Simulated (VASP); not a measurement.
OSZICAR of a VASP run on EuO (rock salt):

**OSZICAR**
```
       N       E                     dE             d eps       ncg     rms          rms(c)
DAV:   1     0.746849978868E+02    0.74685E+02   -0.47297E+03  5408   0.406E+02
DAV:   2    -0.112680034234E+02   -0.85953E+02   -0.78630E+02  5025   0.147E+02
DAV:   3    -0.151158750324E+02   -0.38479E+01   -0.38019E+01  5555   0.287E+01
DAV:   4    -0.151503621675E+02   -0.34487E-01   -0.34469E-01  6452   0.277E+00
DAV:   5    -0.151507473930E+02   -0.38523E-03   -0.38520E-03  6111   0.252E-01    0.165E+01
DAV:   6    -0.133122907081E+02    0.18385E+01   -0.50411E+00  7220   0.100E+01    0.168E+01
DAV:   7    -0.132127822370E+02    0.99508E-01   -0.24542E-01  6920   0.222E+00    0.985E+00
DAV:   8    -0.132216533052E+02   -0.88711E-02   -0.77723E-02  7366   0.145E+00    0.311E-01
DAV:   9    -0.132211772023E+02    0.47610E-03   -0.19518E-03  6883   0.222E-01    0.153E-01
DAV:  10    -0.132215541192E+02   -0.37692E-03   -0.54482E-04  6724   0.125E-01    0.282E-02
DAV:  11    -0.132215818438E+02   -0.27725E-04   -0.54462E-05  7388   0.329E-02    0.136E-02
DAV:  12    -0.132215826159E+02   -0.77207E-06   -0.16894E-06  7183   0.692E-03    0.140E-03
DAV:  13    -0.132215828513E+02   -0.23540E-06   -0.10695E-07  5384   0.140E-03    0.760E-04
DAV:  14    -0.132215830247E+02   -0.17340E-06   -0.91631E-09  4374   0.456E-04    0.642E-05
DAV:  15    -0.132215830168E+02    0.78545E-08   -0.91676E-10  2835   0.217E-04
   1 F= -.13221583E+02 E0= -.13221583E+02  d E =-.580209E-21
 imaginary and real dielectric function
```

Problem. Which electronic solver shows in the log?

Solution. It is blocked Davidson (ALGO = Normal, or the opening steps of other solvers). The INCAR had ALGO = Normal.

Problem. Can the final energy be trusted as converged?

Solution. The calculation finished and met its thresholds. It stopped with EDIFF = 1E-7, NELM = 100 (PBE GGA, plane waves, VASP's PBE PAW potentials (set 64)). The 4f electrons are frozen in the core of the lanthanide potential, so 4f levels, which can set the real gap, and their magnetism are missing.

The compound is EuO in the rock salt structure. It was relaxed first, with the 4f electrons frozen in the core, which changed the volume by -9 % from the starting cell. This shrinkage is a result of the frozen-4f model, not a property of real EuO.
